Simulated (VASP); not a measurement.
# KAs4PIO6 (a cell with a defect) in VASP: notebook

One crystal, KAs4PIO6 (a cell with a defect), is run at these levels: LDA; tasks: single point.

All numbers are computed with VASP 6.6.1; they aren't measurements. Logs are shortened: lines on timing, memory, paths and dates and some standing lists are left out, and cuts for length are marked.

### Step 1. The crystal as given

The cell holds a defect, 13 atoms: a = 5.584 Å, b = 5.755 Å, c = 9.693 Å, α = 88.49°, β = 88.15°, γ = 58.39°.

The cell was built by a generator and needn't be a form met in nature.

### Step 2. Single point, LDA

Contents of INCAR:

```
PREC = Accurate ; ENCUT = 520
EDIFF = 1E-6 ; ISMEAR = -1
SIGMA = 0.1 ; LREAL = F
LASPH = T ; NELM = 100
ALGO = Fast ; ISIF = 2
LWAVE = F ; LCHARG = T
GGA = CA ; LELF = T
LVHAR = T ; NBANDS = 50
```

Contents of KPOINTS:

```
regular mesh
0
Gamma
  3 3 2
```

Contents of POSCAR:

```
KAs4PIO6
1.0
    2.6796590000      4.8978340000      0.0899110000
   -2.8523600000      4.9975430000      0.0746840000
    0.0264360000      0.1649910000      9.6914830000
I As O K P
1 4 6 1 1
Direct
    0.0244403021      0.9943203557      0.0175871666
    0.3371842064      0.3705840562      0.2449101682
    0.6531820421      0.6802014291      0.2154717277
    0.3479765341      0.3611973082      0.7671850038
    0.6949555649      0.6436080566      0.7941043312
    0.4917019094      0.5655533057      0.3340588645
    0.4761124855      1.0283988532      0.3096022879
   -0.0274490644      0.5049769022      0.3093149189
    1.0173655490      0.5126732460      0.6703325133
    0.4809363849      0.0497769438      0.6968622849
    0.5355158382      0.5252748054      0.6758968273
    0.0293874932     -0.0022111324      0.5066043945
    0.5448150104      0.3532876994      0.0109039245
```

Potentials or basis: VASP PAW LDA potentials, release 64 (I, As, O, K_sv, P).

On the command line:

```bash
cat potpaw_LDA.64/I/POTCAR potpaw_LDA.64/As/POTCAR potpaw_LDA.64/O/POTCAR potpaw_LDA.64/K_sv/POTCAR potpaw_LDA.64/P/POTCAR > POTCAR
mpirun -np 1 vasp_std > vasp.out
```

OUTCAR:

```text
PREC = Accurate
   ENCUT = 520
   EDIFF = 1E-6
   ISMEAR = -1
   LREAL = F
   LASPH = T
   NELM = 100
   ISIF = 2
   GGA = CA

 ion  position               nearest neighbor table
   1  0.024  0.994  0.018-  13 2.38
   2  0.337  0.371  0.245-   7 1.80   8 1.85   6 1.97  13 2.49
   3  0.653  0.680  0.215-   6 1.76   8 1.79   7 1.95
   4  0.348  0.361  0.767-  10 1.69   9 1.85  11 1.92  13 2.63
   5  0.695  0.644  0.794-  11 1.82   9 1.93  10 2.19
   6  0.492  0.566  0.334-   3 1.76   2 1.97
   7  0.476  0.028  0.310-   2 1.80   3 1.95
   8  0.973  0.505  0.309-   3 1.79   2 1.85
   9  0.017  0.513  0.670-   4 1.85   5 1.93
  10  0.481  0.050  0.697-   4 1.69   5 2.19
  11  0.536  0.525  0.676-   5 1.82   4 1.92
  12  0.029  0.998  0.507-
  13  0.545  0.353  0.011-   1 2.38   2 2.49   4 2.63

  Warning from LATTYP: Got some problem with cell dimensions!
  Tried to take original basis but could not verify dimensions!
  LATTYP: Found a triclinic cell.
 ALAT       =     5.5836756922
 B/A-ratio  =     0.9909132911
 C/A-ratio  =     1.7359395340
 COS(alpha) =     0.0051718026
 COS(beta)  =     0.0323399796
 COS(gamma) =     0.4640665915

  Lattice vectors:

 A1 = (  -2.6796590000,  -4.8978340000,  -0.0899110000)
 A2 = (  -5.5320190000,   0.0997090000,  -0.0152270000)
 A3 = (  -0.0264360000,  -0.1649910000,  -9.6914830000)

Analysis of symmetry for initial positions (statically):
=====================================================================
 Subroutine PRICEL returns:
 Original cell was already a primitive cell.

 Routine SETGRP: Setting up the symmetry group for a
 triclinic supercell.

 Subroutine GETGRP returns: Found  1 space group operations
 (whereof  1 operations were pure point group operations)
 out of a pool of  2 trial point group operations.

The static configuration has the point symmetry C_1 .

Analysis of symmetry for dynamics (positions and initial velocities):
=====================================================================
 Subroutine PRICEL returns:
 Original cell was already a primitive cell.

 Routine SETGRP: Setting up the symmetry group for a
 triclinic supercell.

 Subroutine GETGRP returns: Found  1 space group operations
[... 119 lines left out ...]
   TEBEG  =    0.0;   TEEND  =   0.0 temperature during run
   PSTRESS=    0.0 pullay stress
   NELECT =      77.0000    total number of electrons
   NUPDOWN=      -1.0000    fix difference up-down
   EMIN   =  10.00;   EMAX   =-10.00  energy-range for DOS
   EFERMI =   0.00;   METHOD = LEGACY
   ISMEAR =    -1;   SIGMA  =   0.10  broadening in eV -4-tet -1-fermi 0-gaus
   EFERMI_NEDOS =   21; number of points for ismear=-14 and -15
   IALGO  =     68    algorithm
   IMIX   =      4    mixing-type and parameters
     AMIX     =   0.40;   BMIX     =  1.00
     AMIX_MAG =   1.60;   BMIX_MAG =  1.00
  volume/ion in A,a.u.               =      20.39       137.61
  Fermi-wavevector in a.u.,A,eV,Ry     =   1.084179  2.048801 15.992879  1.175443
  Thomas-Fermi vector in A             =   2.220263
   LORBIT       =      0    0 simple, 1 ext, 2 COOP (PROOUT), +10 PAW based schemes
   GGA     = CA    functional components
   LHFCALC =     F    Hartree Fock is set to
   AEXX    =    0.0000 exact exchange contribution
   IVDW    =     0    specifies the selected vdW correction
   LEPSILON=     F    determine dielectric tensor
   LRPA    =     F    only Hartree local field effects (RPA)
 non-spin polarized calculation
 RMM-DIIS sequential band-by-band and
  energy-cutoff  :      520.00
  volume of cell :      265.10
 maximum number of plane-waves:      7153
 NGX is ok and might be reduce to    42
   NGX = 21   NGY = 21   NGZ = 37

 number of electron      77.0000008 magnetization

 Free energy of the ion-electron system (eV)
  ---------------------------------------------------
  ext. energy  EPLUGINS =         0.00000000
  ---------------------------------------------------
  free energy    TOTEN  =       -75.04095661 eV

  energy without entropy =      -74.90934210  energy(sigma->0) =      -74.97514936

 E-fermi :   3.0068     XC(G=0):  -9.0265

 val. band max:        2.9830825215   @ k =  -0.0000   0.3333   0.0000
 cond. band min:       3.0321146634   @ k =   0.3333   0.3333   0.0000
 fundamental gap:      0.0490321419
 Fermi energy:         3.0068153909

 k-point     1 :       0.0000    0.0000    0.0000
  band No.  band energies     occupation
      1     -26.8066      2.00000
      2     -18.2841      2.00000
      3     -17.9927      2.00000
      4     -16.3767      2.00000
      5     -16.3376      2.00000
      6     -16.1618      2.00000
[... 519 lines left out ...]
     49       7.1994      0.00000
     50       7.8794      0.00000

------------------------ aborting loop because EDIFF is reached ----------------------------------------

  FORCE on cell =-STRESS in cart. coord.  units (eV):
  Direction    XX          YY          ZZ          XY          YZ          ZX
  --------------------------------------------------------------------------------------
  -------------------------------------------------------------------------------------
  Total       -0.8883672     -6.2742895      0.6168046      3.2427357      1.6493816      0.9163009
  in kB       -5.3689643    -37.9194939      3.7277398     19.5978998      9.9682546      5.5377848
  external PRESSURE =     -13.1869061 kB  Pullay stress =       0.0000000 kB

 VOLUME and BASIS-vectors are now :
 -----------------------------------------------------------------------------
  energy-cutoff  :      520.00
  volume of cell :      265.10
      direct lattice vectors                 reciprocal lattice vectors
     2.679659000  4.897834000  0.089911000     0.182651679  0.104282873 -0.002273575
    -2.852360000  4.997543000  0.074684000    -0.178997081  0.097952926 -0.001179323
     0.026436000  0.164991000  9.691483000    -0.000315140 -0.001722305  0.103213563

 POSITION                                       TOTAL-FORCE (eV/Angst)
 -----------------------------------------------------------------------------------
     -2.77020      5.09177      0.24690         1.712597      0.460906      0.068397
     -0.14703      3.54389      2.43154         0.218590     -0.301873      0.017929
     -0.18418      6.63406      2.19777        -0.817041      0.812015      0.030125
     -0.07752      3.63601      7.49342        -1.334362      0.244138      0.432615
      0.04743      6.75126      7.80660        -0.112793      0.627381     -2.183732
     -0.28674      5.28977      3.32397        -0.132486     -0.946389      0.637101
      1.20300      2.52493      3.04543         0.159106      0.277641      0.018390
      1.17391      7.33807      3.12288         0.258834      0.222048      0.356214
     -1.39807      2.75776      6.53637        -1.130721     -0.581013      0.812602
      1.16519      2.71929      6.80059         2.016787     -0.759755     -0.257951
     -0.04540      5.35947      6.63782         0.050599      0.192973      0.434673
     -2.75391      5.21401      4.98691         0.056716      0.185156      0.033257
      0.45250      4.43578      0.18104        -0.945826     -0.433226     -0.399620
 -----------------------------------------------------------------------------------
    total drift:                                0.000512      0.000371     -0.000033

  FREE ENERGIE OF THE ION-ELECTRON SYSTEM (eV)
  ---------------------------------------------------
  free  energy   TOTEN  =       -75.0409566112 eV

  energy  without entropy=      -74.9093421043  energy(sigma->0) =      -74.97514936
```

stdout:

```text
POSCAR found type information on POSCAR I AsO K P
 POSCAR found :  5 types and      13 ions
 scaLAPACK will be used
 LDA part: xc-table for (Slater(with rela. corr.)+CA(PZ))
 , standard interpolation
 POSCAR, INCAR and KPOINTS ok, starting setup
 FFT: planning ... GRIDC
 FFT: planning ... GRID_SOFT
 FFT: planning ... GRID
 WAVECAR not read
 entering main loop
WARNING in EDDRMM: call to ZHEGV failed, returncode =   6  3     12
WARNING in EDDRMM: call to ZHEGV failed, returncode =   6  3     22
WARNING in EDDRMM: call to ZHEGV failed, returncode =   8  4     25
WARNING in EDDRMM: call to ZHEGV failed, returncode =   6  3     28
WARNING in EDDRMM: call to ZHEGV failed, returncode =   6  3     41
```

Wall time 2.6 min (1 thread of Intel Xeon 6975P-C (Granite Rapids), shared host); peak memory 0.38 GiB.

Results:

```yaml
Free_energy: -75.0410 eV
Pressure: -1.3 GPa
Largest_force: 2.275 eV/Å
Band_gap_on_the_k_mesh: none (metal or under the smearing width)
```

Forces on the atoms (eV/Å):
```
I    1.713  0.461  0.068
As   0.219 -0.302  0.018
As  -0.817  0.812  0.030
As  -1.334  0.244  0.433
As  -0.113  0.627 -2.184
O   -0.132 -0.946  0.637
O    0.159  0.278  0.018
O    0.259  0.222  0.356
O   -1.131 -0.581  0.813
O    2.017 -0.760 -0.258
O    0.051  0.193  0.435
K    0.057  0.185  0.033
P   -0.946 -0.433 -0.400
```

Caveat: the k mesh is coarse (spacing up to 0.44 Å⁻¹), so the values aren't converged; an odd number of electrons without spin polarisation forces a metal; a magnetic or distorted state may lie lower. The run has no spin-orbit coupling, so splittings on I are missing.

### Step 3. Single point, LDA

Contents of INCAR:

```
SYSTEM = KAs4PIO6
ALGO     = Fast           ! electronic algorithm
EDIFF    = 1E-7           ! SCF threshold, eV
ENCUT    = 520            ! plane-wave cutoff, eV
ISIF     = 2              ! what is computed and relaxed
ISMEAR   = -1             ! smearing method
LASPH    = .TRUE.         ! aspherical terms in the spheres
LCHARG   = .FALSE.        ! write CHGCAR
LREAL    = .FALSE.        ! projectors in reciprocal space
LWAVE    = .FALSE.        ! write WAVECAR
NBANDS   = 50             ! bands
NELM     = 100            ! most SCF steps
PREC     = Accurate       ! precision mode
SIGMA    = 0.1            ! smearing width, eV
```

Contents of KPOINTS:

```
k-points
0
G
  3 3 2
  0 0 0
```

Contents of POSCAR:

```
KAs4PIO6
1.0
    2.6796590000      4.8978340000      0.0899110000
   -2.8523600000      4.9975430000      0.0746840000
    0.0264360000      0.1649910000      9.6914830000
I As O K P
1 4 6 1 1
Direct
    0.0413242813      0.9808790449      0.0191848370
    0.3381812914      0.3658657076      0.2488715574
    0.6512052884      0.6926311270      0.2256472016
    0.3387506575      0.3549596625      0.7617829781
    0.6778449184      0.6627590311      0.7867723433
    0.4645773709      0.5600266542      0.3299929797
    0.4869037212      1.0323325851      0.2982763601
   -0.0432759099      0.5084951299      0.3188776713
    1.0225991032      0.5205646327      0.6552369996
    0.5426717438     -0.0144891050      0.7250202002
    0.5579298768      0.5349666114      0.6698270554
    0.0365700409     -0.0072844448      0.5055568877
    0.5030889475      0.3879935912      0.0016861048
```

Potentials or basis: VASP PAW LDA potentials, release 64 (I, As, O, K_sv, P).

On the command line:

```bash
cat potpaw_LDA.64/I/POTCAR potpaw_LDA.64/As/POTCAR potpaw_LDA.64/O/POTCAR potpaw_LDA.64/K_sv/POTCAR potpaw_LDA.64/P/POTCAR > POTCAR
mpirun -np 1 vasp_std > vasp.out
```

OUTCAR:

```text
SYSTEM = KAs4PIO6
   EDIFF = 1E-7
   ENCUT = 520
   ISIF = 2
   ISMEAR = -1
   LASPH = .TRUE.
   LREAL = .FALSE.
   NELM = 100
   PREC = Accurate

 ion  position               nearest neighbor table
   1  0.041  0.981  0.019-  13 2.68  13 3.02
   2  0.338  0.366  0.249-   7 1.71   6 1.81   8 1.94  13 2.56
   3  0.651  0.693  0.226-   8 1.73   7 1.82   6 1.85
   4  0.339  0.355  0.762-   9 1.84  10 1.85  11 2.14  13 2.57
   5  0.678  0.663  0.787-  10 1.70  11 1.70   9 2.06
   6  0.465  0.560  0.330-   2 1.81   3 1.85
   7  0.487  0.032  0.298-   2 1.71   3 1.82
   8  0.957  0.508  0.319-   3 1.73   2 1.94
   9  0.023  0.521  0.655-   4 1.84   5 2.06
[... 753 lines left out ...]
  energy-cutoff  :      520.00
  volume of cell :      265.10
      direct lattice vectors                 reciprocal lattice vectors
     2.679659000  4.897834000  0.089911000     0.182651679  0.104282873 -0.002273575
    -2.852360000  4.997543000  0.074684000    -0.178997081  0.097952926 -0.001179323
     0.026436000  0.164991000  9.691483000    -0.000315140 -0.001722305  0.103213563

 POSITION                                       TOTAL-FORCE (eV/Angst)
 -----------------------------------------------------------------------------------
     -2.68658      5.10755      0.26290         0.090402     -0.156851     -0.137296
     -0.13079      3.52585      2.46967        -2.166459      0.508971     -2.032627
     -0.22466      6.68818      2.29714         0.253676     -0.855223     -1.552084
     -0.08460      3.55876      7.43977        -0.902088      0.561519     -0.865073
     -0.05324      6.76195      7.73543         3.024843      0.471913      0.921784
     -0.34376      5.12863      3.28172        -0.117414      0.587012      1.081208
      1.22040      2.59557      2.93693         1.077933     -0.537565      1.982995
      1.12171      7.27971      3.21439         0.896361      0.533358      0.860975
     -1.40696      2.82034      6.39113         0.380569      0.064446      1.180247
     -1.33769      7.70267      7.14891        -2.233952      1.348735     -1.420365
     -0.01315      5.51668      6.58173        -0.349245     -2.349867     -0.920574
     -2.72022      5.22367      4.97702         0.060496      0.060703      0.109174
      0.24145      4.40334      0.09055        -0.015122     -0.237152      0.791635
 -----------------------------------------------------------------------------------
    total drift:                               -0.000302     -0.000236      0.000477

  FREE ENERGIE OF THE ION-ELECTRON SYSTEM (eV)
  ---------------------------------------------------
  free  energy   TOTEN  =       -74.6721380033 eV

  energy  without entropy=      -74.5802779588  energy(sigma->0) =      -74.62620798
```

stdout:

```text
POSCAR found type information on POSCAR I AsO K P
[... 26 lines left out ...]
 num prob  num prob  num prob  num prob  num prob  num prob  num prob  num prob  num prob  num prob  num prob  num prob  num prob  num prob  num prob  num prob  num prob  num prob  num prob  num prob  num prob  num prob  num prob  num prob RMM:  25    -0.746721377993E+02   -0.18954E-06   -0.16762E-06  1230   0.401E-03    0.827E-05
 num prob  num prob  num prob  num prob  num prob  num prob  num prob  num prob  num prob  num prob  num prob  num prob  num prob  num prob  num prob  num prob  num prob  num prob  num prob RMM:  26    -0.746721379203E+02   -0.12101E-06   -0.10619E-06  1081   0.331E-03    0.286E-04
 num prob  num prob  num prob  num prob  num prob  num prob  num prob  num prob  num prob  num prob  num prob  num prob  num prob  num prob  num prob  num prob  num prob  num prob RMM:  27    -0.746721380033E+02   -0.83006E-07   -0.74793E-07   986   0.275E-03
```

Wall time 3.1 min (1 thread of Intel Xeon 6975P-C (Granite Rapids), shared host); peak memory 0.38 GiB.

What came out:

| Property | Result |
| --- | --- |
| Free energy | -74.6721 eV |
| Pressure | 1.1 GPa |
| Largest force | 3.197 eV/Å |
| Band gap on the k mesh | none (metal or under the smearing width) |

Forces on the atoms (eV/Å):
```
I    0.090 -0.157 -0.137
As  -2.166  0.509 -2.033
As   0.254 -0.855 -1.552
As  -0.902  0.562 -0.865
As   3.025  0.472  0.922
O   -0.117  0.587  1.081
O    1.078 -0.538  1.983
O    0.896  0.533  0.861
O    0.381  0.064  1.180
O   -2.234  1.349 -1.420
O   -0.349 -2.350 -0.921
K    0.060  0.061  0.109
P   -0.015 -0.237  0.792
```

Caveat: the k mesh is coarse (spacing up to 0.44 Å⁻¹), so the values aren't converged; an odd number of electrons without spin polarisation forces a metal; a magnetic or distorted state may lie lower. Spin-orbit coupling is left out, which matters for the levels of I.

(Part 1 of 2 ends here.)
